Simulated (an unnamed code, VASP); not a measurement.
# SiSe2: VASP beside the unnamed code, part 2 of 2

One calculation is typed for both programs; each brings its own data sets. How far apart do they land? The cell is taken from a series of runs on this material, whose earlier steps may have relaxed, scaled, displaced or heated it; both programs get it as it stands.

VASP 6.6.1 and the unnamed code.

So far: Set-up; the unnamed code: zone-centre phonons, PBE.

### Step 3. VASP: zone-centre phonons, PBE

Level of this step: PBE; plane waves and PAW (Si, Se) (VASP).

The same cell, functional, mesh and smearing now go to VASP, with its own data sets.

Lines of VASP's logs that name or quote its potential files are left out.

INCAR reads:

```
SYSTEM = SiSe2
PREC = Accurate
ENCUT = 500
EDIFF = 1E-08
NELM = 120
ISMEAR = 1
SIGMA = 0.2
LREAL = .FALSE.
ALGO = Normal
GGA = PE
NBANDS = 14
LORBIT = 11
LWAVE = .FALSE.
LCHARG = .FALSE.
ISIF = 2
IBRION = 8
LASPH = .TRUE.
GGA_COMPAT = .FALSE.
NELMDL = -8
KPAR = 2
```

POSCAR reads:

```
SiSe2
1.0
    3.6077093878      0.0000000000      0.0000000000
   -1.8038546939      3.1243679793      0.0000000000
    0.0000000000      0.0000000000     30.4600000000
Si Se
1 2
Direct
    0.3333333333      0.6666666667      0.3282994091
    0.6666666666      0.3333333334      0.3804101639
    0.6666666666      0.3333333334      0.2761886543
```

KPOINTS reads:

```
Automatic mesh
0
Gamma
15 15 1
0 0 0
```

PAW data sets: Si and Se (PBE family, release 64).

Command:

```
> mpirun -np 2 vasp_std
```

Numbers of over 12 decimals in the logs are rounded to 6 here.

What it wrote:

```text
[banner, memory and clock lines left out]
running    2 mpi-ranks, on    1 nodes
 distrk:  each k-point on    1 cores,    2 groups
 distr:  one band on    1 cores,    1 groups

 POSCAR found type information on POSCAR SiSe
 POSCAR found :  2 types and       3 ions
 LDA part: xc-table for (Slater+PW92), standard interpolation
 POSCAR, INCAR and KPOINTS ok, starting setup
 FFT: planning ... GRIDC
 FFT: planning ... GRID_SOFT
 FFT: planning ... GRID
 WAVECAR not read
 entering main loop
       N       E                     dE             d eps       ncg     rms          rms(c)
DAV:   1     0.118127136245E+03    0.11813E+03   -0.43936E+03   756   0.740E+02
DAV:   2     0.263600182934E+01   -0.11549E+03   -0.10767E+03  1316   0.129E+02
DAV:   3    -0.117883967626E+02   -0.14424E+02   -0.13985E+02   990   0.591E+01
DAV:   4    -0.122130399422E+02   -0.42464E+00   -0.41646E+00  1000   0.122E+01
DAV:   5    -0.122215501089E+02   -0.85102E-02   -0.85065E-02   984   0.174E+00
DAV:   6    -0.122218113754E+02   -0.26127E-03   -0.26125E-03   994   0.325E-01
DAV:   7    -0.122218226968E+02   -0.11321E-04   -0.11322E-04  1048   0.645E-02
DAV:   8    -0.122218233139E+02   -0.61706E-06   -0.61729E-06  1082   0.147E-02    0.483E+00
DAV:   9    -0.120586468720E+02    0.16318E+00   -0.18366E-01   882   0.252E+00    0.292E+00
DAV:  10    -0.120377512527E+02    0.20896E-01   -0.11475E-01   894   0.187E+00    0.475E-01
DAV:  11    -0.120377156405E+02    0.35612E-04   -0.68820E-03   978   0.526E-01    0.301E-01
DAV:  12    -0.120379115056E+02   -0.19587E-03   -0.98414E-04   950   0.201E-01    0.925E-02
DAV:  13    -0.120379640942E+02   -0.52589E-04   -0.12425E-04   910   0.695E-02    0.328E-02
DAV:  14    -0.120380016660E+02   -0.37572E-04   -0.39744E-05   828   0.407E-02    0.138E-02
[...]
DAV:  19    -0.120380451710E+02   -0.40169E-05   -0.29204E-07   930   0.164E-03    0.582E-04
DAV:  20    -0.120380461676E+02   -0.99658E-06   -0.15611E-08   966   0.528E-04    0.324E-04
DAV:  21    -0.120380467101E+02   -0.54254E-06   -0.10014E-09   724   0.182E-04    0.104E-04
DAV:  22    -0.120380471828E+02   -0.47266E-06   -0.26432E-09   780   0.181E-04    0.921E-05
DAV:  23    -0.120380475088E+02   -0.32596E-06   -0.50119E-09   828   0.164E-04    0.298E-05
DAV:  24    -0.120380475258E+02   -0.17049E-07    0.11400E-09   816   0.415E-05    0.350E-05
DAV:  25    -0.120380476115E+02   -0.85694E-07    0.96364E-10   642   0.561E-05    0.325E-05
DAV:  26    -0.120380476213E+02   -0.98415E-08    0.12234E-09   684   0.268E-05
   1 F= -.12038048E+02 E0= -.12039021E+02  d E =0.291954E-02
 Linear response reoptimize wavefunctions to high precision
DAV:   1    -0.120380476286E+02   -0.72253E-08    0.12771E-09   666   0.199E-05
DAV:   2    -0.120380476285E+02    0.17280E-10    0.13118E-09   732   0.928E-06
DAV:   3    -0.120380476285E+02    0.44565E-10    0.13199E-09   684   0.354E-06
 Linear response DOF=           4
 Linear response progress:
  Degree of freedom:   1/  4
       N       E                     dE             d eps       ncg     rms          rms(c)
RMM:   1    -0.163825358517E-01   -0.16383E-01    0.51902E-03  7519   0.789E-01
RMM:   2    -0.146090922177E-01    0.17734E-02   -0.11147E-03  5137   0.198E-01    0.648E-02
RMM:   3    -0.145510950632E-01    0.57997E-04   -0.37221E-05  5151   0.381E-02    0.385E-02
RMM:   4    -0.144889031095E-01    0.62192E-04   -0.16019E-05  5093   0.291E-02    0.400E-03
RMM:   5    -0.144727613932E-01    0.16142E-04   -0.57944E-07  5423   0.522E-03    0.170E-03
RMM:   6    -0.144646208017E-01    0.81406E-05   -0.11705E-07  5520   0.201E-03    0.485E-04
RMM:   7    -0.144653918101E-01   -0.77101E-06   -0.16962E-08  5461   0.696E-04    0.124E-04
RMM:   8    -0.144653883291E-01    0.34810E-08   -0.43299E-09  5685   0.164E-04    0.323E-05
 first order change of Fermi-energy  -0.44718E-04
 force on displaced ion       1 direction 1 :  -2.151  -0.001   0.000
 Linear response progress:
  Degree of freedom:   2/  4
       N       E                     dE             d eps       ncg     rms          rms(c)
RMM:   1    -0.321156111742E-01   -0.32116E-01    0.56999E-02  1914   0.964E-01
RMM:   2    -0.303492129401E-01    0.17664E-02   -0.21025E-03  1231   0.290E-01    0.109E-01
RMM:   3    -0.297545109183E-01    0.59470E-03   -0.55231E-04  1341   0.902E-02    0.783E-02
RMM:   4    -0.295193232690E-01    0.23519E-03   -0.86629E-05  1271   0.493E-02    0.430E-02
RMM:   5    -0.293537773300E-01    0.16555E-03   -0.54795E-05  1317   0.486E-02    0.980E-03
RMM:   6    -0.293778330468E-01   -0.24056E-04    0.64571E-07  1312   0.105E-02    0.423E-03
RMM:   7    -0.293982152620E-01   -0.20382E-04   -0.60947E-06  1315   0.420E-03    0.757E-04
RMM:   8    -0.293987612254E-01   -0.54596E-06   -0.12032E-06  1359   0.130E-03    0.316E-04
RMM:   9    -0.293985135185E-01    0.24771E-06   -0.20133E-07  1348   0.718E-04    0.139E-04
RMM:  10    -0.293988700041E-01   -0.35649E-06   -0.14623E-07  1365   0.419E-04    0.823E-05
RMM:  11    -0.293987843593E-01    0.85645E-07   -0.88791E-08  1443   0.402E-04    0.694E-05
RMM:  12    -0.293986610759E-01    0.12328E-06   -0.64267E-09  1442   0.181E-04    0.184E-05
RMM:  13    -0.293987432234E-01   -0.82148E-07   -0.13335E-07  1407   0.702E-05    0.216E-05
RMM:  14    -0.293987062776E-01    0.36946E-07    0.56182E-09  1436   0.434E-05    0.652E-06
RMM:  15    -0.293987165427E-01   -0.10265E-07   -0.14598E-08  1364   0.304E-05    0.288E-06
RMM:  16    -0.293987116931E-01    0.48497E-08    0.10560E-08  1306   0.946E-06    0.224E-06
 first order change of Fermi-energy   0.18335E-05
 force on displaced ion       1 direction 3 :   0.000  -0.000 -10.162
 Linear response progress:
  Degree of freedom:   3/  4
       N       E                     dE             d eps       ncg     rms          rms(c)
RMM:   1    -0.752455188485E-01   -0.75246E-01    0.56599E-02  7378   0.158E+00
RMM:   2    -0.756497834696E-01   -0.40426E-03   -0.24854E-03  5016   0.295E-01    0.107E-01
RMM:   3    -0.758855978410E-01   -0.23581E-03   -0.14169E-04  5088   0.678E-02    0.574E-02
RMM:   4    -0.763090625194E-01   -0.42346E-03   -0.74240E-05  5199   0.490E-02    0.791E-03
RMM:   5    -0.762988397154E-01    0.10223E-04   -0.31431E-06  5493   0.104E-02    0.240E-03
RMM:   6    -0.763019831360E-01   -0.31434E-05   -0.12975E-07  5701   0.204E-03    0.115E-03
RMM:   7    -0.763104153108E-01   -0.84322E-05   -0.45408E-08  5402   0.108E-03    0.239E-04
RMM:   8    -0.763124762545E-01   -0.20609E-05   -0.28267E-08  5793   0.341E-04    0.691E-05
RMM:   9    -0.763123627991E-01    0.11346E-06    0.86328E-09  5625   0.123E-04    0.211E-05
RMM:  10    -0.763124234156E-01   -0.60617E-07    0.23571E-09  5868   0.375E-05    0.974E-06
RMM:  11    -0.763125581091E-01   -0.13469E-06   -0.86036E-09  5670   0.146E-05    0.485E-06
RMM:  12    -0.763125655781E-01   -0.74690E-08    0.14342E-08  5496   0.915E-06    0.612E-07
 first order change of Fermi-energy  -0.53195E-05
 force on displaced ion       2 direction 1 :   2.002  -0.000   0.000
 Linear response progress:
  Degree of freedom:   4/  4
       N       E                     dE             d eps       ncg     rms          rms(c)
RMM:   1    -0.120441510425E+00   -0.12044E+00    0.60724E-02  1660   0.157E+00
RMM:   2    -0.118565237507E+00    0.18763E-02   -0.30881E-03  1243   0.322E-01    0.102E-01
RMM:   3    -0.118295128870E+00    0.27011E-03   -0.24622E-04  1350   0.784E-02    0.554E-02
RMM:   4    -0.118205153059E+00    0.89976E-04   -0.74786E-05  1289   0.384E-02    0.335E-02
RMM:   5    -0.118177865714E+00    0.27287E-04   -0.23722E-05  1354   0.260E-02    0.759E-03
RMM:   6    -0.118202137732E+00   -0.24272E-04   -0.74899E-07  1332   0.501E-03    0.259E-03
RMM:   7    -0.118212872480E+00   -0.10735E-04   -0.40789E-07  1344   0.254E-03    0.711E-04
RMM:   8    -0.118212018316E+00    0.85416E-06   -0.11671E-07  1339   0.913E-04    0.394E-04
RMM:   9    -0.118214479838E+00   -0.24615E-05   -0.17475E-07  1353   0.110E-03    0.209E-04
RMM:  10    -0.118217851288E+00   -0.33715E-05   -0.10579E-07  1392   0.726E-04    0.102E-04
RMM:  11    -0.118219050594E+00   -0.11993E-05   -0.60724E-08  1418   0.447E-04    0.634E-05
RMM:  12    -0.118219097917E+00   -0.47322E-07   -0.21517E-07  1459   0.338E-04    0.292E-05
RMM:  13    -0.118219272548E+00   -0.17463E-06   -0.40227E-07  1456   0.138E-04    0.146E-05
RMM:  14    -0.118219303508E+00   -0.30960E-07   -0.10325E-07  1464   0.919E-05    0.876E-06
RMM:  15    -0.118219341520E+00   -0.38011E-07   -0.13193E-07  1452   0.520E-05    0.383E-06
RMM:  16    -0.118219358122E+00   -0.16602E-07   -0.48718E-08  1422   0.306E-05    0.338E-06
RMM:  17    -0.118219368367E+00   -0.10245E-07   -0.39461E-08  1330   0.153E-05    0.152E-06
RMM:  18    -0.118219374133E+00   -0.57661E-08   -0.52096E-09  1279   0.919E-06    0.640E-07
 first order change of Fermi-energy   0.26852E+00
 force on displaced ion       2 direction 3 :  -0.000   0.000  -9.755
 Linear response finished
```

Hardware: 2 MPI ranks of AMD EPYC 7R43 (Zen 3), shared host.

OUTCAR, selected parts (step 3):

```text
ion  position               nearest neighbor table
   1  0.333  0.667  0.328-   3 2.62   2 2.62   3 2.62   2 2.62   3 2.62   2 2.62
   2  0.667  0.333  0.380-   1 2.62   1 2.62   1 2.62
   3  0.667  0.333  0.276-   1 2.62   1 2.62   1 2.62

  LATTYP: Found a hexagonal cell.
 ALAT       =     3.6077093878
 C/A-ratio  =     8.4430303901

 Subroutine GETGRP returns: Found 12 space group operations
 (whereof  6 operations were pure point group operations)

The static configuration has the point symmetry C_3v.
 The point group associated with its full space group is D_3h.

 Found     27 irreducible k-points:

   k-points           NKPTS =     27   k-points in BZ     NKDIM =     27   number of bands    NBANDS=     14

   dimension x,y,z NGX =    28 NGY =   28 NGZ =  224
   dimension x,y,z NGXF=    56 NGYF=   56 NGZF=  448

   ENCUT  =  500.0 eV  36.75 Ry    6.06 a.u.   6.58  6.58 55.54*2*pi/ulx,y,z

   NELECT =      16.0000    total number of electrons

 k-points in reciprocal lattice and weights: Automatic mesh
   0.00000000  0.00000000  0.00000000       0.004
   0.06666667  0.00000000  0.00000000       0.027
   0.13333333  0.00000000  0.00000000       0.027
   0.20000000 -0.00000000  0.00000000       0.027
   0.26666667  0.00000000  0.00000000       0.027
   0.33333333  0.00000000  0.00000000       0.027
   0.40000000 -0.00000000  0.00000000       0.027
   0.46666667 -0.00000000  0.00000000       0.027
   0.06666667  0.06666667  0.00000000       0.027
[...]
0.33333333  0.26666667  0.00000000       0.053
   0.33333333  0.33333333  0.00000000       0.009

 average (electrostatic) potential at core
       1 -94.3891       2 -61.7791       3 -61.7791

  Total       -3.3502889     -3.3502889      0.0471302      0.0000000      0.0000000     -0.0000000
  in kB      -15.6339682    -15.6339682      0.2199310      0.0000000      0.0000000     -0.0000000
  external PRESSURE =     -10.3493351 kB  Pullay stress =       0.0000000 kB

  energy-cutoff  :      500.00
  volume of cell :      343.34
      direct lattice vectors                 reciprocal lattice vectors
     3.607709388  0.000000000  0.000000000     0.277184189  0.160032366  0.000000000
    -1.803854694  3.124367979  0.000000000     0.000000000  0.320064732  0.000000000
     0.000000000  0.000000000 30.460000000     0.000000000  0.000000000  0.032829941

 POSITION                                       TOTAL-FORCE (eV/Angst)
 -----------------------------------------------------------------------------------
     -0.00000      2.08291     10.00000         0.000000     -0.000000      0.000000
      1.80385      1.04146     11.58729         0.000000      0.000000      0.016282
      1.80385      1.04146      8.41271        -0.000000      0.000000     -0.016282
 -----------------------------------------------------------------------------------
    total drift:                                0.000000     -0.000000     -0.000004

 Eigenvectors and eigenvalues of the dynamical matrix
 ----------------------------------------------------

   1 f  =   10.205458 THz    64.122783 2PiTHz  340.417433 cm-1    42.206364 meV
             X         Y         Z           dx          dy          dz
     -0.000000  2.082912 10.000000    -0.000000    0.000000   -0.921465
      1.803855  1.041456 11.587294     0.000000   -0.000000    0.274684
      1.803855  1.041456  8.412706     0.000000   -0.000000    0.274684

   2 f  =    6.683575 THz    41.994137 2PiTHz  222.940049 cm-1    27.641031 meV
             X         Y         Z           dx          dy          dz
     -0.000000  2.082912 10.000000    -0.000000    0.000000   -0.000000
      1.803855  1.041456 11.587294     0.000000    0.000000    0.707107
      1.803855  1.041456  8.412706     0.000000    0.000000   -0.707107

   3 f  =    4.696891 THz    29.511434 2PiTHz  156.671404 cm-1    19.424770 meV
             X         Y         Z           dx          dy          dz
     -0.000000  2.082912 10.000000     0.921182    0.000014   -0.000000
      1.803855  1.041456 11.587294    -0.275158   -0.000004    0.000000
      1.803855  1.041456  8.412706    -0.275158   -0.000004   -0.000000

   4 f  =    4.696891 THz    29.511434 2PiTHz  156.671404 cm-1    19.424770 meV
             X         Y         Z           dx          dy          dz
     -0.000000  2.082912 10.000000    -0.000014    0.921182   -0.000000
      1.803855  1.041456 11.587294     0.000004   -0.275158   -0.000000
      1.803855  1.041456  8.412706     0.000004   -0.275158   -0.000000

   5 f/i=    0.001261 THz     0.007921 2PiTHz    0.042052 cm-1     0.005214 meV
             X         Y         Z           dx          dy          dz
     -0.000000  2.082912 10.000000     0.000000    0.000000    0.388461
      1.803855  1.041456 11.587294     0.000000    0.000000    0.651574
      1.803855  1.041456  8.412706     0.000000    0.000000    0.651574

   6 f/i=    0.002841 THz     0.017849 2PiTHz    0.094760 cm-1     0.011749 meV
             X         Y         Z           dx          dy          dz
     -0.000000  2.082912 10.000000    -0.385831   -0.050580    0.000000
      1.803855  1.041456 11.587294    -0.645848   -0.084667    0.000000
      1.803855  1.041456  8.412706    -0.645848   -0.084667    0.000000

   7 f/i=    0.002841 THz     0.017849 2PiTHz    0.094760 cm-1     0.011749 meV
             X         Y         Z           dx          dy          dz
     -0.000000  2.082912 10.000000     0.050580   -0.385831    0.000000
      1.803855  1.041456 11.587294     0.084667   -0.645848    0.000000
      1.803855  1.041456  8.412706     0.084667   -0.645848    0.000000

   8 f/i=    3.966746 THz    24.923800 2PiTHz  132.316405 cm-1    16.405136 meV
             X         Y         Z           dx          dy          dz
     -0.000000  2.082912 10.000000    -0.000000   -0.000000    0.000000
      1.803855  1.041456 11.587294     0.000017    0.707107    0.000000
      1.803855  1.041456  8.412706    -0.000017   -0.707107    0.000000

   9 f/i=    3.966746 THz    24.923800 2PiTHz  132.316405 cm-1    16.405136 meV
             X         Y         Z           dx          dy          dz
     -0.000000  2.082912 10.000000    -0.000000   -0.000000    0.000000
      1.803855  1.041456 11.587294    -0.707107    0.000017   -0.000000
      1.803855  1.041456  8.412706     0.707107   -0.000017   -0.000000

 ELASTIC MODULI CONTR FROM IONIC RELAXATION (kBar)
 Direction    XX          YY          ZZ          XY          YZ          ZX
 --------------------------------------------------------------------------------
 XX          -5.2413      5.2162     -2.0643      0.0000      0.0000      0.0000
 YY           5.2162     -5.2413     -2.0643     -0.0000     -0.0000     -0.0000
 ZZ          -2.0643     -2.0643   -339.3727     -0.0000      0.0000      0.0000
 XY           0.0000     -0.0000     -0.0000     -5.2287      0.0000     -0.0000
 YZ           0.0000     -0.0000      0.0000      0.0000      0.0000     -0.0000
 ZX           0.0000     -0.0000      0.0000     -0.0000     -0.0000      0.0000
 --------------------------------------------------------------------------------
```

Energies printed during the response cycles are not total energies of the cell.

### Step 4. Comparison

Known differences besides the potentials themselves: the unnamed code cuts the interaction across the vacuum, VASP repeats the sheet without a dipole correction; the data sets hold 36 valence electrons in the unnamed code (on its PAW soft_1 files) and 16 in VASP; the cutoff is 420 eV in the unnamed code and 500 eV in VASP. Total energies have different zeros and are not compared.

Both answers:

| quantity | unnamed code | VASP | difference |
| --- | --- | --- | --- |
| optical mode 1 to 2 (imaginary, printed as negative) (cm⁻¹) | -132.4 | -132.3 | 0.0 |
| optical mode 3 to 4 (cm⁻¹) | 155.7 | 156.7 | -0.65 % |
| optical mode 5 (cm⁻¹) | 222.7 | 222.9 | -0.10 % |
| optical mode 6 (cm⁻¹) | 340.9 | 340.4 | +0.14 % |

Modes are paired by rising frequency, not by their patterns, so a pair may set unlike modes beside each other; they are those without the splitting of longitudinal modes. Where the cell holds vacuum, a pressure given here is an average over it and none of the material.

### Step 5. Outcome

| Property | Result |
| --- | --- |
| r.m.s. difference of the optical zone-centre modes, each program's sorted by frequency (zone-centre phonons, PBE) | 0.62 cm⁻¹ |
| difference in optical mode 3 to 4 (zone-centre phonons, PBE) | -0.6 % |

In words: The r.m.s. difference of the optical zone-centre modes, each program's sorted by frequency is 0.62 cm⁻¹ (zone-centre phonons, PBE). The data sets hold unlike numbers of valence electrons (36 in the unnamed code and 16 in VASP), so part of the differences may come from the potentials. Among the rows given in per cent, the largest difference of the zone-centre phonons, PBE pair is in optical mode 3 to 4, -0.6 %. How closely two codes agree says nothing of how well the functional describes the real material.

[Lines on the potential files, build, host, timing and source positions are cut from VASP's logs without a mark.]

[Logs are printed without paths, hosts, clocks, repeated set-up lines and the standing remarks that a program may print on its own settings, such as how far it seeks lower states.]

[Hosts, paths, dates, database ids (printed as entryN), source tags and the programs' standing remarks are cut or masked in the printed files.]

[VASP runs that did not converge can be left out without a line of their own.]
